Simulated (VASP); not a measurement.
```xyz
3
Lattice="1.8615 -3.2242 0.0000 1.8615 3.2242 0.0000 0.0000 0.0000 6.0180" Properties=species:S:1:pos:R:3 pbc="T T T"
Sn     0.0000     0.0000     0.0000
S      1.8615     1.0747     1.5045
S      1.8615    -1.0747     4.5135
```

The base run (VASP): PBE GGA, plane waves, VASP's PBE PAW potentials (set 64). Run with 400 eV cut-off, 6×6×4 Γ-centred mesh, Gaussian smearing of 0.050 eV, potentials Sn_d S.

The base run took about 9 core-seconds. Times come from single runs on busy shared machines, so they are rough: good to a factor of about 2.

Pressures at a finite cut-off hold a Pulay part. The rows that change only ENCUT show how far the pressure moves with the cut-off.

| setting | cost over the base run | electronic steps | bands | pressure (GPa) |
|---|---|---|---|---|
| ENCUT = 520, POTCAR Sn S (PBE.64 set) | within a factor of 2 | 12 | 12 | -1.47 |
| base run | reference | 14 | 17 | -1.33 |
| ENCUT = 520 | within a factor of 2 | 14 | 17 | -1.33 |
| ENCUT = 800, POTCAR Sn_d S_h (PBE.64 set) | about 3 times | 13 | 17 | -1.25 |
| ENCUT = 800 | about 3 times | 14 | 17 | -1.29 |

Left out are runs that failed, have no time on record or changed the cell.

The compound is SnS2 in the 1T layered structure. The cell was not relaxed at this level.
